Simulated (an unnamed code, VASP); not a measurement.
**Be2N: VASP beside the unnamed code**

```
Be N
1.0
     2.05022    1.18370    1.83991
    -2.05022    1.18370    1.83991
     0.00000   -2.36739    1.83991
Be N
2 1
Direct
  0.76890 0.76890 0.76890
  0.23110 0.23110 0.23110
  0.50000 0.50000 0.50000
```

Alike in both runs: task relaxation of cell and atoms; functional PBE; k mesh 6 × 6 × 6; occupations gaussian, width 0.1 eV; no spin polarisation.

|  | VASP | unnamed code |
| --- | --- | --- |
| version | VASP 6.6.1 | unnamed code |
| potentials or method | VASP PAW PBE potentials, release 64 (Be, N) | scalar-relativistic, plane waves, PAW |
| plane-wave cutoff (eV) | 600 | 420 |
| valence electrons in the cell | 9 | 9 |

```tsv
	VASP	unnamed code	unnamed code less VASP
gap on the k mesh at the Fermi level, each at its own relaxed structure (eV)	none	none	-
relaxed volume (Å³/atom)	7.42	7.41	-0.015
relaxed cell length with the largest relative difference (Å)	2.950	2.947	-0.0028
energy change over the relaxation (meV/atom)	-276	-275	+1.3
```

A gap of «none» marks a metal or a gap that the smearing closes.

Caveats: the volume moved by over 15 % (VASP).

Time and hardware:

- unnamed code: 6.2 s of wall time on 1 thread of an Intel Xeon 6975P-C (Granite Rapids), started by `dft run input.yaml --threads 1 --pin off --max-ram 2048MiB --backend cpu --events-out ev --progress --plain --runs-dir out`.

Each run was timed once on a host shared with other jobs, which can slow it. The unnamed code's time covers its whole relaxation, of 9 steps. The unnamed code was a development build. These times show the scale of the cost.
